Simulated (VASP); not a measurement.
Si2WC3, 6 atoms in the cell. The structure is trigonal, space group R-3m (No. 166). The conventional cell has a = 4.818 Å, b = 4.818 Å, c = 12.767 Å, α = 90.00°, β = 90.00°, γ = 120.00°. Si (site symmetry 3m) is surrounded by 9 C at 2.84 to 3.09 Å and 3 W at 2.85 Å and 4 Si at 3.00 to 3.05 Å. W (site symmetry -3m) is surrounded by 6 C at 2.54 Å and 6 Si at 2.85 Å. C (site symmetry 2/m) has 4 C at 2.41 Å and 2 W at 2.54 Å as nearest neighbours. The cell was built by a generator and needn't be a form met in nature.

| Item | Value |
| --- | --- |
| Program | VASP 6.6.1 |
| Task | relaxation of cell and atoms |
| Functional | PBE |
| Potentials or basis | VASP PAW PBE potentials, release 64 (Si, W_sv, C) |
| Cutoff | 520 eV |
| k mesh | 4 × 4 × 4 |
| Occupations | gaussian, width 0.15 eV |
| Spin | no spin polarisation |
| Further INCAR settings | PREC = Normal; ALGO = Fast; EDIFF = 0.0001; IBRION = 2; EDIFFG = -0.08; NSW = 24; ISIF = 3 |

Potentials or basis: VASP PAW PBE potentials, release 64 (Si, W_sv, C).

The run is started by

```sh
$ cat potpaw_PBE.64/Si/POTCAR potpaw_PBE.64/W_sv/POTCAR potpaw_PBE.64/C/POTCAR > POTCAR
$ mpirun -np 1 vasp_std > vasp.out
```

Hardware: 1 thread of Intel(R) Xeon(R) Platinum 8488C (Sapphire Rapids), on a shared host.

**Question.** Estimate the wall time of this run.

**Answer.** Wall time 79 s on 1 thread of Intel(R) Xeon(R) Platinum 8488C (Sapphire Rapids), with other jobs on the host, peak memory 0.17 GiB. Counts: scf iterations 86, k points 13, ion steps 12.
